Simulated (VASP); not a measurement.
# GaAs (F-43m) in VASP: single point with HSE06

Aim: the single point of GaAs with HSE06.

Everything below comes from runs of VASP 6.6.1. Logs are shortened: lines on timing, memory, paths and dates and some standing lists are left out, and cuts for length are marked.

## Step 1: The cell of the first run

It takes space group F-43m (No. 216, cubic). The conventional cell has a = 5.657 Å, b = 5.657 Å, c = 5.657 Å, α = 90.00°, β = 90.00°, γ = 90.00°. Within 3.2 Å of Ga (site symmetry -43m) lie 4 As at 2.45 Å. Within 3.2 Å of As (site symmetry -43m) lie 4 Ga at 2.45 Å.

## Step 2: Single point, HSE06

Input file POSCAR:

```
GaAs
1.0
    0.0000000000      2.8287500000      2.8287500000
    2.8287500000      0.0000000000      2.8287500000
    2.8287500000      2.8287500000      0.0000000000
Ga As
1 1
Direct
    0.0000000000      0.0000000000      0.0000000000
    0.2500000000      0.2500000000      0.2500000000
```

Input file INCAR.step1:

```
SYSTEM = GaAs
ALGO     = Normal         ! electronic algorithm
EDIFF    = 1E-5           ! SCF threshold, eV
ENCUT    = 520            ! plane-wave cutoff, eV
GGA      = PE             ! functional
ISIF     = 2              ! what is computed and relaxed
ISMEAR   = -1             ! smearing method
LASPH    = .TRUE.         ! aspherical terms in the spheres
LCHARG   = .FALSE.        ! write CHGCAR
LREAL    = .FALSE.        ! projectors in reciprocal space
LUSENCCL = .FALSE.      
LWAVE    = .TRUE.         ! write WAVECAR
NBANDS   = 16             ! bands
NELM     = 100            ! most SCF steps
PREC     = Accurate       ! precision mode
SIGMA    = 0.02           ! smearing width, eV
```

Input file INCAR.step2:

```
SYSTEM = GaAs
ALGO     = Normal         ! electronic algorithm
EDIFF    = 1E-7           ! SCF threshold, eV
ENCUT    = 520            ! plane-wave cutoff, eV
GGA      = PE             ! functional
HFSCREEN = 0.2079         ! screening, 1/A
ISIF     = 2              ! what is computed and relaxed
ISMEAR   = -1             ! smearing method
ISTART   = 1            
LASPH    = .TRUE.         ! aspherical terms in the spheres
LCHARG   = .FALSE.        ! write CHGCAR
LHFCALC  = .TRUE.         ! exact exchange
LREAL    = .FALSE.        ! projectors in reciprocal space
LUSENCCL = .FALSE.      
LWAVE    = .FALSE.        ! write WAVECAR
NBANDS   = 16             ! bands
NELM     = 100            ! most SCF steps
PREC     = Accurate       ! precision mode
PRECFOCK = Normal       
SIGMA    = 0.02           ! smearing width, eV
```

Input file KPOINTS:

```
k-points
0
G
  8 8 8
  0 0 0
```

Potentials or basis: VASP PAW PBE potentials, release 64 (Ga_d, As).

Launch:

```
$ cat potpaw_PBE.64/Ga_d/POTCAR potpaw_PBE.64/As/POTCAR > POTCAR
$ cp INCAR.step1 INCAR
$ mpirun -np 1 vasp_std > vasp.out
$ cp INCAR.step2 INCAR
$ mpirun -np 1 vasp_std > vasp.out
```

OUTCAR:

```text
SYSTEM = GaAs
   EDIFF = 1E-7
   ENCUT = 520
   GGA = PE
   HFSCREEN = 0.2079
   ISIF = 2
   ISMEAR = -1
   ISTART = 1
   LASPH = .TRUE.
   LHFCALC = .TRUE.
   LREAL = .FALSE.
   NELM = 100
   PREC = Accurate
   PRECFOCK = Normal

 ion  position               nearest neighbor table
   1  0.000  0.000  0.000-   2 2.45   2 2.45   2 2.45   2 2.45
   2  0.250  0.250  0.250-   1 2.45   1 2.45   1 2.45   1 2.45

  LATTYP: Found a face centered cubic cell.
 ALAT       =     5.6575000000

  Lattice vectors:

 A1 = (   0.0000000000,   2.8287500000,   2.8287500000)
 A2 = (   2.8287500000,   0.0000000000,   2.8287500000)
 A3 = (   2.8287500000,   2.8287500000,   0.0000000000)

Analysis of symmetry for initial positions (statically):
=====================================================================
 Subroutine PRICEL returns:
 Original cell was already a primitive cell.

 Routine SETGRP: Setting up the symmetry group for a
 face centered cubic supercell.

 Subroutine GETGRP returns: Found 24 space group operations
 (whereof 24 operations were pure point group operations)
 out of a pool of 48 trial point group operations.

The static configuration has the point symmetry T_d .

Analysis of symmetry for dynamics (positions and initial velocities):
=====================================================================
 Subroutine PRICEL returns:
 Original cell was already a primitive cell.

 Routine SETGRP: Setting up the symmetry group for a
 face centered cubic supercell.

 Subroutine GETGRP returns: Found 24 space group operations
 (whereof 24 operations were pure point group operations)
 out of a pool of 48 trial point group operations.

The dynamic configuration has the point symmetry T_d .

 Subroutine INISYM returns: Found 24 space group operations
 (whereof 24 operations are pure point group operations),
 and found     1 'primitive' translations

----------------------------------------------------------------------------------------

                                     Primitive cell

  volume of cell :      45.2703

  direct lattice vectors                    reciprocal lattice vectors
     0.000000000  2.828750000  2.828750000    -0.176756518  0.176756518  0.176756518
     2.828750000  0.000000000  2.828750000     0.176756518 -0.176756518  0.176756518
[... 85 lines left out ...]
   EDIFF  = 0.1E-06   stopping-criterion for ELM
   LREAL  =      F    real-space projection
   EDIFFG = 0.1E-05   stopping-criterion for IOM
   NSW    =      0    number of steps for IOM
   IBRION =     -1    ionic relax: 0-MD 1-quasi-New 2-CG
   NFREE  =      0    steps in history (QN), initial steepest desc. (CG)
   ISIF   =      2    stress and relaxation
   ISYM   =      3    0-nonsym 1-usesym 2-fastsym
   POTIM  = 0.5000    time-step for ionic-motion
   TEBEG  =    0.0;   TEEND  =   0.0 temperature during run
   PSTRESS=    0.0 pullay stress
   NELECT =      18.0000    total number of electrons
   NUPDOWN=      -1.0000    fix difference up-down
   EMIN   =  10.00;   EMAX   =-10.00  energy-range for DOS
   EFERMI =   0.00;   METHOD = LEGACY
   ISMEAR =    -1;   SIGMA  =   0.02  broadening in eV -4-tet -1-fermi 0-gaus
   EFERMI_NEDOS =   21; number of points for ismear=-14 and -15
   IALGO  =     38    algorithm
   IMIX   =      1    mixing-type and parameters
     AMIX     =   0.40;   BMIX     =  1.00
     AMIX_MAG =   1.60;   BMIX_MAG =  1.00
  volume/ion in A,a.u.               =      22.64       152.75
  Fermi-wavevector in a.u.,A,eV,Ry     =   1.203819  2.274888 19.717285  1.449180
  Thomas-Fermi vector in A             =   2.339561
   LORBIT       =      0    0 simple, 1 ext, 2 COOP (PROOUT), +10 PAW based schemes
   GGA     = PE    functional components
   LHFCALC =     T    Hartree Fock is set to
   PRECFOCK=normal    Normal, Fast or Accurate (Low or Medium for compatibility)
   ENCUT4O =  -1.0   cutoff for four orbital integrals eV
   NKREDX  =     1    reduce k-point grid by
   NKREDY  =     1    reduce k-point grid by
   NKREDZ  =     1    reduce k-point grid by
   AEXX    =    0.2500 exact exchange contribution
   HFSCREEN=    0.2079 screening length (either q_TF or 0.3 A-1)
   HFSCREENC=   0.2079 screening length for correlation (either q_TF or 0.3 A-1)
   ENCUTFOCK=  -1.0 apply spherical cutoff to Coloumb kernel
   IVDW    =     0    specifies the selected vdW correction
   LEPSILON=     F    determine dielectric tensor
   LRPA    =     F    only Hartree local field effects (RPA)
 non-spin polarized calculation
  energy-cutoff  :      520.00
  volume of cell :       45.27
 maximum number of plane-waves:      1243
 NGX is ok and might be reduce to    30
  NGX = 24; NGY = 24; NGZ = 24

 number of electron      17.9999993 magnetization

 Free energy of the ion-electron system (eV)
  ---------------------------------------------------
  ext. energy  EPLUGINS =         0.00000000
  ---------------------------------------------------
  free energy    TOTEN  =        -9.86217366 eV

  energy without entropy =       -9.86217366  energy(sigma->0) =       -9.86217366

 E-fermi :   3.8956     XC(G=0):  -7.9622

 val. band max:        3.4885134264   @ k =   0.0000   0.0000   0.0000
 cond. band min:       4.8762895047   @ k =   0.0000   0.0000   0.0000
 fundamental gap:      1.3877760782
 Fermi energy:         3.8955840394

 k-point     1 :       0.0000    0.0000    0.0000
  band No.  band energies     occupation
      1     -13.8753      2.00000
      2     -13.8753      2.00000
      3     -13.8753      2.00000
      4     -13.7949      2.00000
      5     -13.7949      2.00000
      6     -10.4631      2.00000
[... 433 lines left out ...]
      3     -13.8457      2.00000
      4     -13.7993      2.00000
      5     -13.7923      2.00000
      6      -8.1737      2.00000
[... 8 lines left out ...]
     15      16.0939      0.00000
     16      16.7985      0.00000

 [... further k-points ...]
[... 5 lines left out ...]
  --------------------------------------------------------------------------------------
  -------------------------------------------------------------------------------------
  Total        0.2329986      0.2329986      0.2329986     -0.0000000     -0.0000000     -0.0000000
  in kB        8.2461319      8.2461319      8.2461319     -0.0000000     -0.0000000     -0.0000000
  external PRESSURE =       8.2461319 kB  Pullay stress =       0.0000000 kB

 VOLUME and BASIS-vectors are now :
 -----------------------------------------------------------------------------
  energy-cutoff  :      520.00
  volume of cell :       45.27
      direct lattice vectors                 reciprocal lattice vectors
     0.000000000  2.828750000  2.828750000    -0.176756518  0.176756518  0.176756518
     2.828750000  0.000000000  2.828750000     0.176756518 -0.176756518  0.176756518
     2.828750000  2.828750000  0.000000000     0.176756518  0.176756518 -0.176756518

 POSITION                                       TOTAL-FORCE (eV/Angst)
 -----------------------------------------------------------------------------------
      0.00000      0.00000      0.00000        -0.000000      0.000000      0.000000
      1.41437      1.41437      1.41437         0.000000     -0.000000     -0.000000
 -----------------------------------------------------------------------------------
    total drift:                               -0.000013     -0.000016     -0.000011

  FREE ENERGIE OF THE ION-ELECTRON SYSTEM (eV)
  ---------------------------------------------------
  free  energy   TOTEN  =        -9.8621736644 eV

  energy  without entropy=       -9.8621736644  energy(sigma->0) =       -9.86217366
```

OSZICAR.step1:

```text
N       E                     dE             d eps       ncg     rms          rms(c)
DAV:   1     0.856928008270E+02    0.85693E+02   -0.89323E+03   928   0.154E+03
DAV:   2    -0.161875366992E+01   -0.87312E+02   -0.83695E+02  1040   0.312E+02
DAV:   3    -0.830706153824E+01   -0.66883E+01   -0.66649E+01  1120   0.669E+01
DAV:   4    -0.840769439612E+01   -0.10063E+00   -0.10062E+00  1168   0.919E+00
DAV:   5    -0.840908111004E+01   -0.13867E-02   -0.13867E-02  1128   0.985E-01    0.290E+00
DAV:   6    -0.826743711361E+01    0.14164E+00   -0.21088E-01  1432   0.791E+00    0.175E+00
DAV:   7    -0.824768238810E+01    0.19755E-01   -0.63631E-02  1152   0.182E+00    0.561E-01
DAV:   8    -0.824851950542E+01   -0.83712E-03   -0.10296E-02  1104   0.114E+00    0.109E-01
DAV:   9    -0.824891845181E+01   -0.39895E-03   -0.93696E-04  1160   0.359E-01    0.503E-02
DAV:  10    -0.824898561610E+01   -0.67164E-04   -0.72346E-05  1200   0.890E-02    0.274E-02
DAV:  11    -0.824903621573E+01   -0.50600E-04   -0.70939E-05  1048   0.640E-02    0.306E-03
DAV:  12    -0.824903648259E+01   -0.26686E-06   -0.11121E-06   864   0.155E-02
   1 F= -.82490365E+01 E0= -.82490365E+01  d E =-.121866E-07
```

Run time: 25 min. Hardware: 1 × NVIDIA H100 80GB with 1 thread of AMD EPYC 7R13 (Zen 3), shared host; peak memory 1.2 GiB.

What came out:

```yaml
Free_energy: -9.8622 eV
Pressure: 0.8 GPa
Band_gap_on_the_k_mesh: 1.39 eV
```

Levels at points of the mesh, in eV from the valence-band top:
| k point | band 7 | band 8 | band 9 | band 10 | band 11 | band 12 |
| --- | --- | --- | --- | --- | --- | --- |
| (0.00, 0.00, 0.00) | 0.00 | 0.00 | 0.00 | 1.39 | 4.54 | 4.54 |
| (0.50, 0.00, 0.00) | -7.19 | -1.23 | -1.23 | 1.75 | 5.46 | 5.46 |
| (0.50, 0.50, 0.00) | -7.37 | -2.90 | -2.90 | 2.07 | 2.33 | 11.49 |

Caveat: the PAW data sets were made with another functional, which shifts forces and pressure a little. A k mesh can miss the band edges.
